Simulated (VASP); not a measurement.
An input for Quantum ESPRESSO's pw.x (written as the equivalent of a VASP run, and not itself run):

```
&CONTROL
  calculation = 'scf'
  pseudo_dir = './pseudo'
  outdir = './out'
  tprnfor = .true.
  tstress = .true.
/
&SYSTEM
  ibrav = 0
  nat = 5
  ntyp = 2
  ecutwfc = 80
  occupations = 'smearing'
  smearing = 'fermi-dirac'
  degauss = 0.00147
  input_dft = 'pbe'
  noncolin = .true.
  lspinorb = .true.
/
&ELECTRONS
  conv_thr = 7.3e-08
  electron_maxstep = 100
/
ATOMIC_SPECIES
  Bi 208.980 Bi.upf
  Te 127.600 Te.upf
CELL_PARAMETERS angstrom
     2.2581060    1.3037180   10.9911370
    -2.2581060    1.3037180   10.9911370
     0.0000000   -2.6074370   10.9911370
ATOMIC_POSITIONS crystal
  Bi   0.6031700  0.6031700  0.6031700
  Bi   0.3968300  0.3968300  0.3968300
  Te   0.7831930  0.7831930  0.7831930
  Te   0.2168070  0.2168070  0.2168070
  Te   0.0000000  0.0000000  0.0000000
K_POINTS automatic
  4 4 4 0 0 0
```

Question: Write the VASP files for the same calculation (PBE+SOC).

Answer: This is not unique; one that fits is 
File POSCAR:
```
Bi2Te3
11.2961860
  0.1998998600   0.1154122285   0.9729953986
 -0.1998998600   0.1154122285   0.9729953986
  0.0000000000  -0.2308245456   0.9729953986
Bi Te
2 3
Cart
 -0.0000000000  -0.0000000534   1.7606449038
  0.0000000000  -0.0000000351   1.1583412921
  0.0000000000  -0.0000000693   2.2861295557
 -0.0000000000  -0.0000000192   0.6328566402
  0.0000000000   0.0000000000   0.0000000000
```

INCAR:
```
SYSTEM = Bi2Te3
PREC = Accurate; ENCUT = 300; LREAL = .False.
LASPH = .True.
EDIFF = 1E-6; NELM = 100; ALGO = Normal
LMAXMIX = 4
ISMEAR = -1; SIGMA = 0.02
GGA = PE; GGA_COMPAT = .False.
MAGMOM = 15*0.0; LSORBIT = .True.; LNONCOLLINEAR = .True.
ISIF = 2
LWAVE = .False.; LCHARG = .False.; LORBIT = 11
```

KPOINTS:
```
Automatic mesh
0
Gamma
4 4 4
0 0 0
```

POTCAR, in this order: Bi_d Te (PBE.64 set). Program: vasp_ncl.

Limits of the translation: the potentials are each code's own (VASP's PAW set, PseudoDojo norm-conserving files, fully relativistic, in pw.x), so ENCUT and ecutwfc are chosen apart and not converted; conv_thr bounds pw.x's estimated SCF error, while EDIFF bounds the energy change between steps.

The structure comes from a computed database's Bi2Te3 entry; how it stands against other phases isn't given here. The cell was not relaxed at this level. The run is one of a series of settings (GGA_COMPAT = .FALSE., LNONCOLLINEAR = .TRUE., LSORBIT = .TRUE., MAGMOM = 0.0 0.0 0.0 0.0 0.0 0.0 0.0 0.0 0.0 0.0 0.0 0.0 0.0 0.0 0.0, program vasp_ncl against the base run), some of them coarse on purpose.
